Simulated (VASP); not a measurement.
An input for Quantum ESPRESSO's pw.x (written as the equivalent of a VASP run, and not itself run):

```
&CONTROL
  calculation = 'scf'
  pseudo_dir = './pseudo'
  outdir = './out'
  tprnfor = .true.
  tstress = .true.
/
&SYSTEM
  ibrav = 0
  nat = 1
  ntyp = 1
  ecutwfc = 62.5
  occupations = 'smearing'
  smearing = 'methfessel-paxton'
  degauss = 0.00735
  input_dft = 'pbe'
/
&ELECTRONS
  conv_thr = 7.3e-09
  electron_maxstep = 100
/
ATOMIC_SPECIES
  Pb 207.200 Pb.upf
CELL_PARAMETERS angstrom
     0.0000000    2.4380374    2.5134406
     2.4380374   -0.0000000    2.5134406
     2.4380374    2.4380374    0.0000000
ATOMIC_POSITIONS crystal
  Pb   1.0000000  0.0000000  1.0000000
K_POINTS automatic
  12 12 12 0 0 0
```

Task: Write the VASP files for the same calculation (PBE).

Result: Several could match; the one computed here: 
**INCAR**
```
SYSTEM  =  Pb
PREC  =  Accurate; ENCUT  =  480; LREAL  =  .False.
LASPH  =  .True.
EDIFF  =  1E-7; NELM  =  100; ALGO  =  Normal
LMAXMIX  =  4
ISMEAR  =  1; SIGMA  =  0.1
GGA  =  PE
ISIF  =  2
LWAVE  =  .False.; LCHARG  =  .False.
```

File POSCAR:
```
Pb
1
    0.0000000000     2.4380374268     2.5134406462
    2.4380374268    -0.0000000000     2.5134406462
    2.4380374268     2.4380374268     0.0000000000
Pb
1
Direct
  1.0000000000   0.0000000000   1.0000000000
```

### KPOINTS
```
Automatic mesh
0
Gamma
12 12 12
0 0 0
```

POTCAR, in this order: Pb_d (PBE.64 set). Program: vasp_std.

What does not carry over: the potentials are each code's own (VASP's PAW set, PseudoDojo norm-conserving files in pw.x), so ENCUT and ecutwfc are chosen apart and not converted; conv_thr bounds pw.x's estimated SCF error, while EDIFF bounds the energy change between steps.

The compound is Pb in the fcc structure. This cell was strained or had an atom moved on purpose.
